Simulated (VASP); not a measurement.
All values below come from PBE GGA, VASP's PBE PAW potentials (set 64) (plane waves; VASP 6.6.1).

VASP ran on this input.

### POSCAR
```
Ca
1
    0.0000000000     2.8333030000     2.8333030000
    2.8333030000     0.0000000000     2.8333030000
    2.8333030000     2.8333030000     0.0000000000
Ca
1
Direct
  0.0000000000   0.0000000000   0.0000000000
```

### KPOINTS
```
Automatic mesh
0
Gamma
7 7 7
0 0 0
```

**INCAR**
```
# general
SYSTEM  =  Ca
PREC    =  Accurate
ENCUT   =  300
LREAL   =  .False.
LASPH   =  .True.

# electronic loop
EDIFF   =  1E-6
NELM    =  100
ALGO    =  Normal

# smearing
ISMEAR  =  0
SIGMA   =  0.3

# functional
GGA     =  PE

# ions
ISIF    =  2

# output
LWAVE   =  .False.
LCHARG  =  .False.
```

POTCAR, in this order: Ca_sv (PBE.64 set). Program: vasp_std.

The run wrote:

**OSZICAR**
```
       N       E                     dE             d eps       ncg     rms          rms(c)
DAV:   1     0.509004774450E+02    0.50900E+02   -0.39626E+03   360   0.667E+02
DAV:   2    -0.101682920535E+01   -0.51917E+02   -0.51759E+02   386   0.199E+02
DAV:   3    -0.193247831433E+01   -0.91565E+00   -0.90420E+00   554   0.273E+01
DAV:   4    -0.195840678227E+01   -0.25928E-01   -0.25915E-01   523   0.346E+00
DAV:   5    -0.195857855006E+01   -0.17177E-03   -0.17174E-03   597   0.229E-01    0.220E+00
DAV:   6    -0.195586270315E+01    0.27158E-02   -0.12078E-02   442   0.127E+00    0.136E+00
DAV:   7    -0.195802490242E+01   -0.21622E-02   -0.14429E-02   457   0.147E+00    0.980E-02
DAV:   8    -0.195759313995E+01    0.43176E-03   -0.23806E-03   430   0.513E-01    0.190E-02
DAV:   9    -0.195761162066E+01   -0.18481E-04   -0.15595E-04   587   0.787E-02    0.958E-03
DAV:  10    -0.195761286181E+01   -0.12411E-05   -0.15527E-05   438   0.461E-02    0.414E-03
DAV:  11    -0.195761249965E+01    0.36215E-06   -0.12916E-06   458   0.135E-02
   1 F= -.19576125E+01 E0= -.19312827E+01  d E =-.526597E-01
```

**OUTCAR**
```
------------------------ aborting loop because EDIFF is reached ----------------------------------------
  FORCE on cell =-STRESS in cart. coord.  units (eV):
  Direction    XX          YY          ZZ          XY          YZ          ZX
  --------------------------------------------------------------------------------------
  Total       -0.3644623     -0.3644623     -0.3644623     -0.0000000      0.0000000      0.0000000
  in kB      -12.8367215    -12.8367215    -12.8367215     -0.0000000      0.0000000      0.0000000
  external PRESSURE =     -12.8367215 kB  Pullay stress =       0.0000000 kB
  volume of cell :       45.49
      direct lattice vectors                 reciprocal lattice vectors
     0.000000000  2.833303000  2.833303000    -0.176472478  0.176472478  0.176472478
     2.833303000  0.000000000  2.833303000     0.176472478 -0.176472478  0.176472478
     2.833303000  2.833303000  0.000000000     0.176472478  0.176472478 -0.176472478
 POSITION                                       TOTAL-FORCE (eV/Angst)
 -----------------------------------------------------------------------------------
      0.00000      0.00000      0.00000         0.000000      0.000000     -0.000000
 -----------------------------------------------------------------------------------
    total drift:                               -0.000000     -0.000000     -0.000000
  FREE ENERGIE OF THE ION-ELECTRON SYSTEM (eV)
  ---------------------------------------------------
  free  energy   TOTEN  =        -1.9576124997 eV

  energy  without entropy=       -1.9049528212  energy(sigma->0) =       -1.93128266
```
(Selected blocks of OUTCAR.)

At this cut-off the stress carries a Pulay error, which pulls relaxed volumes low.

The structure is fcc Ca from a computed database's entry, with the cell scaled; the negative pressure shows that it is stretched at this level. How it stands against other phases isn't given here. The cell was not relaxed at this level. The run is one of a series of settings (SIGMA = 0.3, KPOINTS 7×7×7 Γ-centred mesh against the base run), some of them coarse on purpose.
